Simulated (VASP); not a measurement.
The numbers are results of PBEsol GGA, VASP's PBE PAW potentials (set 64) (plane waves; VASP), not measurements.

VASP input:

**KPOINTS**
```
Automatic mesh
0
gamma
  1 1 1
0 0 0
```

INCAR:
```
# general
SYSTEM  = Sc
PREC    = Accurate
ENCUT   = 300   # plane-wave cut-off (eV)
LREAL   = F
LASPH   = T

# electronic loop
EDIFF   = 1E-6
NELM    = 100   # most electronic steps
ALGO    = Normal   # blocked Davidson
LMAXMIX = 4   # l cut-off of mixed one-centre charges

# smearing
ISMEAR  = 1   # Methfessel-Paxton
SIGMA   = 0.1   # width (eV)

# functional
GGA     = PS   # PBEsol

# spin
ISPIN   = 2   # spin-polarised

# ions
ISIF    = 2

# output
LWAVE   = F
LCHARG  = F
LORBIT  = 11
```

### POSCAR
```
Sc
1.0
  6.5824400000   0.0000000000   0.0000000000
 -3.2912200000   5.7005600000   0.0000000000
  0.0000000000   0.0000000000   5.3325700000
Sc
8
Cart
  0.0546474169   1.9106680963   1.2795075109
 -1.5909625831   4.7609480963   1.2795075109
  3.3458674169   1.9106680963   1.2795075109
  1.7002574169   4.7609480963   1.2795075109
  1.5909625831   0.9396119037   4.0530624891
 -0.0546474169   3.7898919037   4.0530624891
  4.8821825831   0.9396119037   4.0530624891
  3.2365725831   3.7898919037   4.0530624891
```

POTCAR, in this order: Sc_sv (PBE.64 set). Program: vasp_std. The INCAR's line for the spin-polarised start is left out here.

The resulting files:

File OSZICAR:
```
...
DAV:  12    -0.552535618793E+02   -0.52995E-03   -0.57949E-04   360   0.149E-01    0.139E-01
DAV:  13    -0.552544498213E+02   -0.88794E-03   -0.88987E-04   360   0.145E-01    0.157E-01
DAV:  14    -0.552536593896E+02    0.79043E-03   -0.61500E-04   352   0.122E-01    0.140E-01
DAV:  15    -0.552517199985E+02    0.19394E-02   -0.33993E-03   328   0.274E-01    0.158E-01
DAV:  16    -0.552485795278E+02    0.31405E-02   -0.44118E-03   368   0.292E-01    0.281E-01
DAV:  17    -0.552519969912E+02   -0.34175E-02   -0.47151E-03   336   0.319E-01    0.151E-01
DAV:  18    -0.552535375664E+02   -0.15406E-02   -0.31996E-03   352   0.260E-01    0.120E-01
DAV:  19    -0.552552659144E+02   -0.17283E-02   -0.32665E-03   352   0.257E-01    0.168E-01
DAV:  20    -0.552557020971E+02   -0.43618E-03   -0.23462E-04   392   0.776E-02    0.181E-01
DAV:  21    -0.552548554317E+02    0.84667E-03   -0.41162E-04   328   0.967E-02    0.151E-01
DAV:  22    -0.552537534447E+02    0.11020E-02   -0.11703E-03   352   0.157E-01    0.125E-01
DAV:  23    -0.552515051897E+02    0.22483E-02   -0.48260E-03   336   0.318E-01    0.162E-01
DAV:  24    -0.552513106597E+02    0.19453E-03   -0.43828E-04   392   0.907E-02    0.171E-01
DAV:  25    -0.552507253489E+02    0.58531E-03   -0.16886E-04   352   0.614E-02    0.196E-01
DAV:  26    -0.552519648861E+02   -0.12395E-02   -0.79570E-04   328   0.133E-01    0.148E-01
DAV:  27    -0.552530505033E+02   -0.10856E-02   -0.13253E-03   352   0.163E-01    0.119E-01
DAV:  28    -0.552547775959E+02   -0.17271E-02   -0.35347E-03   352   0.273E-01    0.148E-01
DAV:  29    -0.552562666932E+02   -0.14891E-02   -0.15408E-03   352   0.177E-01    0.203E-01
DAV:  30    -0.552562628805E+02    0.38127E-05   -0.56732E-05   360   0.421E-02    0.201E-01
DAV:  31    -0.552564860918E+02   -0.22321E-03   -0.24298E-05   280   0.240E-02    0.210E-01
DAV:  32    -0.552563970755E+02    0.89016E-04   -0.31326E-06   224   0.129E-02    0.207E-01
DAV:  33    -0.552564540078E+02   -0.56932E-04   -0.13601E-06   192   0.795E-03    0.209E-01
DAV:  34    -0.552564434938E+02    0.10514E-04   -0.21658E-07   160   0.523E-03    0.209E-01
DAV:  35    -0.552565496090E+02   -0.10612E-03   -0.43436E-06   224   0.113E-02    0.213E-01
DAV:  36    -0.552565404630E+02    0.91460E-05   -0.32886E-07   160   0.645E-03    0.213E-01
DAV:  37    -0.552565817226E+02   -0.41260E-04   -0.71881E-07   160   0.691E-03    0.214E-01
DAV:  38    -0.552564883864E+02    0.93336E-04   -0.23929E-06   208   0.119E-02    0.211E-01
DAV:  39    -0.552568274465E+02   -0.33906E-03   -0.38163E-05   272   0.311E-02    0.223E-01
DAV:  40    -0.552566720720E+02    0.15537E-03   -0.72228E-06   216   0.161E-02    0.218E-01
DAV:  41    -0.552565762773E+02    0.95795E-04   -0.39476E-06   224   0.988E-03    0.214E-01
DAV:  42    -0.552565105393E+02    0.65738E-04   -0.21333E-06   208   0.807E-03    0.212E-01
DAV:  43    -0.552559876042E+02    0.52294E-03   -0.11235E-04   328   0.520E-02    0.194E-01
DAV:  44    -0.552554747683E+02    0.51284E-03   -0.15898E-04   368   0.599E-02    0.178E-01
DAV:  45    -0.552554237127E+02    0.51056E-04   -0.73000E-06   240   0.162E-02    0.175E-01
DAV:  46    -0.552551666742E+02    0.25704E-03   -0.41759E-05   304   0.303E-02    0.166E-01
DAV:  47    -0.552548904803E+02    0.27619E-03   -0.65446E-05   360   0.361E-02    0.156E-01
DAV:  48    -0.552541922703E+02    0.69821E-03   -0.40122E-04   336   0.944E-02    0.138E-01
DAV:  49    -0.552541596662E+02    0.32604E-04   -0.33069E-05   312   0.266E-02    0.136E-01
DAV:  50    -0.552541332834E+02    0.26383E-04   -0.16686E-06   208   0.835E-03    0.135E-01
DAV:  51    -0.552540352427E+02    0.98041E-04   -0.10218E-05   232   0.157E-02    0.133E-01
DAV:  52    -0.552540008536E+02    0.34389E-04   -0.33355E-06   240   0.101E-02    0.133E-01
DAV:  53    -0.552538575713E+02    0.14328E-03   -0.23436E-05   288   0.249E-02    0.131E-01
DAV:  54    -0.552536622868E+02    0.19528E-03   -0.49624E-05   344   0.319E-02    0.129E-01
DAV:  55    -0.552537335748E+02   -0.71288E-04   -0.54235E-06   224   0.130E-02    0.129E-01
DAV:  56    -0.552531550870E+02    0.57849E-03   -0.35471E-04   328   0.911E-02    0.129E-01
DAV:  57    -0.552531231616E+02    0.31925E-04   -0.29491E-05   288   0.241E-02    0.129E-01
DAV:  58    -0.552532570810E+02   -0.13392E-03   -0.18898E-05   232   0.228E-02    0.128E-01
DAV:  59    -0.552532444520E+02    0.12629E-04   -0.11653E-06   208   0.908E-03    0.128E-01
DAV:  60    -0.552533478857E+02   -0.10343E-03   -0.12992E-05   248   0.184E-02    0.128E-01
DAV:  61    -0.552534809154E+02   -0.13303E-03   -0.25205E-05   328   0.211E-02    0.128E-01
DAV:  62    -0.552532873584E+02    0.19356E-03   -0.39730E-05   280   0.301E-02    0.128E-01
DAV:  63    -0.552532529824E+02    0.34376E-04   -0.49839E-06   256   0.106E-02    0.129E-01
DAV:  64    -0.552532540836E+02   -0.11012E-05   -0.22167E-07   160   0.600E-03    0.129E-01
DAV:  65    -0.552533059791E+02   -0.51896E-04   -0.30381E-06   216   0.776E-03    0.128E-01
DAV:  66    -0.552527285575E+02    0.57742E-03   -0.33164E-04   328   0.872E-02    0.137E-01
DAV:  67    -0.552526749972E+02    0.53560E-04   -0.30014E-05   288   0.247E-02    0.138E-01
DAV:  68    -0.552525444573E+02    0.13054E-03   -0.17950E-05   280   0.202E-02    0.142E-01
DAV:  69    -0.552525864761E+02   -0.42019E-04   -0.19188E-06   224   0.114E-02    0.141E-01
DAV:  70    -0.552524859907E+02    0.10049E-03   -0.89466E-06   208   0.160E-02    0.143E-01
DAV:  71    -0.552542980613E+02   -0.18121E-02   -0.37822E-03   336   0.291E-01    0.148E-01
DAV:  72    -0.552544321179E+02   -0.13406E-03   -0.23787E-04   376   0.728E-02    0.147E-01
DAV:  73    -0.552544296551E+02    0.24629E-05   -0.25389E-06   248   0.113E-02    0.147E-01
DAV:  74    -0.552543856575E+02    0.43998E-04   -0.18001E-06   208   0.884E-03    0.146E-01
DAV:  75    -0.552543874254E+02   -0.17679E-05   -0.14341E-07   160   0.474E-03    0.146E-01
DAV:  76    -0.552547564568E+02   -0.36903E-03   -0.10955E-04   328   0.544E-02    0.151E-01
DAV:  77    -0.552540695627E+02    0.68689E-03   -0.37680E-04   328   0.927E-02    0.134E-01
DAV:  78    -0.552535745401E+02    0.49502E-03   -0.35857E-04   368   0.837E-02    0.128E-01
DAV:  79    -0.552535865451E+02   -0.12005E-04   -0.74033E-06   232   0.182E-02    0.128E-01
DAV:  80    -0.552535802008E+02    0.63443E-05   -0.69783E-07   160   0.982E-03    0.128E-01
DAV:  81    -0.552548661059E+02   -0.12859E-02   -0.16501E-03   328   0.195E-01    0.151E-01
DAV:  82    -0.552546540697E+02    0.21204E-03   -0.95274E-05   336   0.523E-02    0.142E-01
DAV:  83    -0.552548093293E+02   -0.15526E-03   -0.34850E-05   264   0.251E-02    0.145E-01
DAV:  84    -0.552551921929E+02   -0.38286E-03   -0.11542E-04   344   0.511E-02    0.158E-01
DAV:  85    -0.552551990006E+02   -0.68077E-05   -0.59861E-06   232   0.127E-02    0.158E-01
DAV:  86    -0.552550640066E+02    0.13499E-03   -0.11886E-05   216   0.192E-02    0.154E-01
DAV:  87    -0.552548897690E+02    0.17424E-03   -0.28692E-05   320   0.229E-02    0.148E-01
DAV:  88    -0.552545279408E+02    0.36183E-03   -0.11532E-04   328   0.506E-02    0.137E-01
DAV:  89    -0.552540994700E+02    0.42847E-03   -0.21358E-04   368   0.676E-02    0.128E-01
DAV:  90    -0.552539063404E+02    0.19313E-03   -0.59419E-05   368   0.382E-02    0.125E-01
DAV:  91    -0.552532733634E+02    0.63298E-03   -0.46564E-04   328   0.103E-01    0.124E-01
DAV:  92    -0.552532097495E+02    0.63614E-04   -0.55157E-05   328   0.299E-02    0.122E-01
DAV:  93    -0.552534954089E+02   -0.28566E-03   -0.93222E-05   304   0.461E-02    0.123E-01
DAV:  94    -0.552536807597E+02   -0.18535E-03   -0.56179E-05   328   0.336E-02    0.125E-01
DAV:  95    -0.552537381010E+02   -0.57341E-04   -0.61945E-06   248   0.128E-02    0.127E-01
DAV:  96    -0.552535145226E+02    0.22358E-03   -0.55456E-05   280   0.394E-02    0.122E-01
DAV:  97    -0.552542976255E+02   -0.78310E-03   -0.66594E-04   328   0.121E-01    0.137E-01
DAV:  98    -0.552543257028E+02   -0.28077E-04   -0.42117E-05   304   0.301E-02    0.137E-01
DAV:  99    -0.552538868520E+02    0.43885E-03   -0.18930E-04   320   0.640E-02    0.127E-01
DAV: 100    -0.552535984846E+02    0.28837E-03   -0.13785E-04   368   0.494E-02
   1 F= -.55253598E+02 E0= -.55252972E+02  d E =-.187887E-02  mag=     4.0078
```

### OUTCAR
```
------------------------ aborting loop EDIFF was not reached (unconverged)  ----------------------------
  FORCE on cell =-STRESS in cart. coord.  units (eV):
  Direction    XX          YY          ZZ          XY          YZ          ZX
  --------------------------------------------------------------------------------------
  Total       -8.0529783     -7.7099386    -21.4599877     -0.8452393     -0.0017256     -0.1017778
  in kB      -64.4801617    -61.7334442   -171.8300263     -6.7678275     -0.0138171     -0.8149344
  external PRESSURE =     -99.3478774 kB  Pullay stress =       0.0000000 kB
  volume of cell :      200.10
      direct lattice vectors                 reciprocal lattice vectors
     6.582440000  0.000000000  0.000000000     0.151919349  0.087710681  0.000000000
    -3.291220000  5.700560000  0.000000000     0.000000000  0.175421362  0.000000000
     0.000000000  0.000000000  5.332570000     0.000000000  0.000000000  0.187526840
 POSITION                                       TOTAL-FORCE (eV/Angst)
 -----------------------------------------------------------------------------------
      0.05465      1.91067      1.27951        -0.146179     -0.155792      0.316338
     -1.59096      4.76095      1.27951        -0.146179     -0.155792      0.316338
      3.34587      1.91067      1.27951        -0.146179     -0.155792      0.316338
      1.70026      4.76095      1.27951        -0.146179     -0.155792      0.316338
      1.59096      0.93961      4.05306         0.146179      0.155792     -0.316338
     -0.05465      3.78989      4.05306         0.146179      0.155792     -0.316338
      4.88218      0.93961      4.05306         0.146179      0.155792     -0.316338
      3.23657      3.78989      4.05306         0.146179      0.155792     -0.316338
 -----------------------------------------------------------------------------------
    total drift:                               -0.000000      0.000000     -0.000000
  FREE ENERGIE OF THE ION-ELECTRON SYSTEM (eV)
  ---------------------------------------------------
  free  energy   TOTEN  =       -55.2535984846 eV

  energy  without entropy=      -55.2517196147  energy(sigma->0) =      -55.25297219

 total charge

# of ion       s       p       d       tot
------------------------------------------
    1        2.268   6.051   1.091   9.411
    2        2.268   6.051   1.091   9.411
    3        2.268   6.051   1.091   9.411
    4        2.268   6.051   1.091   9.411
    5        2.268   6.051   1.091   9.411
    6        2.268   6.051   1.091   9.411
    7        2.268   6.051   1.091   9.411
    8        2.268   6.051   1.091   9.411
--------------------------------------------------
tot         18.147  48.407   8.730  75.285

 magnetization (x)

# of ion       s       p       d       tot
------------------------------------------
    1        0.004   0.054   0.150   0.208
    2        0.004   0.054   0.150   0.208
    3        0.004   0.054   0.150   0.208
    4        0.004   0.054   0.150   0.208
    5        0.004   0.054   0.150   0.208
    6        0.004   0.054   0.150   0.208
    7        0.004   0.054   0.150   0.208
    8        0.004   0.054   0.150   0.208
--------------------------------------------------
tot          0.034   0.431   1.200   1.665
```
(Selected blocks of OUTCAR.)

File stdout:
```
...
DAV:  81    -0.552548661059E+02   -0.12859E-02   -0.16501E-03   328   0.195E-01    0.151E-01
DAV:  82    -0.552546540697E+02    0.21204E-03   -0.95274E-05   336   0.523E-02    0.142E-01
DAV:  83    -0.552548093293E+02   -0.15526E-03   -0.34850E-05   264   0.251E-02    0.145E-01
DAV:  84    -0.552551921929E+02   -0.38286E-03   -0.11542E-04   344   0.511E-02    0.158E-01
DAV:  85    -0.552551990006E+02   -0.68077E-05   -0.59861E-06   232   0.127E-02    0.158E-01
DAV:  86    -0.552550640066E+02    0.13499E-03   -0.11886E-05   216   0.192E-02    0.154E-01
DAV:  87    -0.552548897690E+02    0.17424E-03   -0.28692E-05   320   0.229E-02    0.148E-01
DAV:  88    -0.552545279408E+02    0.36183E-03   -0.11532E-04   328   0.506E-02    0.137E-01
DAV:  89    -0.552540994700E+02    0.42847E-03   -0.21358E-04   368   0.676E-02    0.128E-01
DAV:  90    -0.552539063404E+02    0.19313E-03   -0.59419E-05   368   0.382E-02    0.125E-01
DAV:  91    -0.552532733634E+02    0.63298E-03   -0.46564E-04   328   0.103E-01    0.124E-01
DAV:  92    -0.552532097495E+02    0.63614E-04   -0.55157E-05   328   0.299E-02    0.122E-01
DAV:  93    -0.552534954089E+02   -0.28566E-03   -0.93222E-05   304   0.461E-02    0.123E-01
DAV:  94    -0.552536807597E+02   -0.18535E-03   -0.56179E-05   328   0.336E-02    0.125E-01
DAV:  95    -0.552537381010E+02   -0.57341E-04   -0.61945E-06   248   0.128E-02    0.127E-01
DAV:  96    -0.552535145226E+02    0.22358E-03   -0.55456E-05   280   0.394E-02    0.122E-01
DAV:  97    -0.552542976255E+02   -0.78310E-03   -0.66594E-04   328   0.121E-01    0.137E-01
DAV:  98    -0.552543257028E+02   -0.28077E-04   -0.42117E-05   304   0.301E-02    0.137E-01
DAV:  99    -0.552538868520E+02    0.43885E-03   -0.18930E-04   320   0.640E-02    0.127E-01
DAV: 100    -0.552535984846E+02    0.28837E-03   -0.13785E-04   368   0.494E-02

 -----------------------------------------------------------------------------
|                                                                             |
|           W    W    AA    RRRRR   N    N  II  N    N   GGGG   !!!           |
|           W    W   A  A   R    R  NN   N  II  NN   N  G    G  !!!           |
|           W    W  A    A  R    R  N N  N  II  N N  N  G       !!!           |
|           W WW W  AAAAAA  RRRRR   N  N N  II  N  N N  G  GGG   !            |
|           WW  WW  A    A  R   R   N   NN  II  N   NN  G    G                |
|           W    W  A    A  R    R  N    N  II  N    N   GGGG   !!!           |
|                                                                             |
|     The electronic self-consistency was not achieved in the given           |
|     number of steps (NELM). The forces and other quantities evaluated       |
|     might not be reliable so examine the results carefully. If you find     |
|     spurious results, we suggest increasing NELM, if you were close to      |
|     convergence or switching to a different ALGO or adjusting the           |
|     density mixing parameters otherwise.                                    |
|                                                                             |
 -----------------------------------------------------------------------------

   1 F= -.55253598E+02 E0= -.55252972E+02  d E =-.187887E-02  mag=     4.0078
```

Convergence was not reached.

At this cut-off the stress carries a Pulay error, which pulls relaxed volumes low. The run starts ferromagnetic, with 1 μB on each atom.

The structure comes from a computed database's Sc entry; how it stands against other phases isn't given here. The cell was not relaxed at this level, atoms are displaced from their ideal sites. The k-mesh is coarse (spacing up to 1.18 per Å, 2π included), so the numbers may not be converged in it. The moment of 4.0 μB per cell, from an unconverged run at Γ alone, is no property of bulk Sc, which is a paramagnetic metal without ordered moments. The run is one of a series of settings (here a 2×2×1 supercell at Γ alone, against the two-atom hexagonal cell on an 8×8×4 mesh in the base run), some of them coarse on purpose.
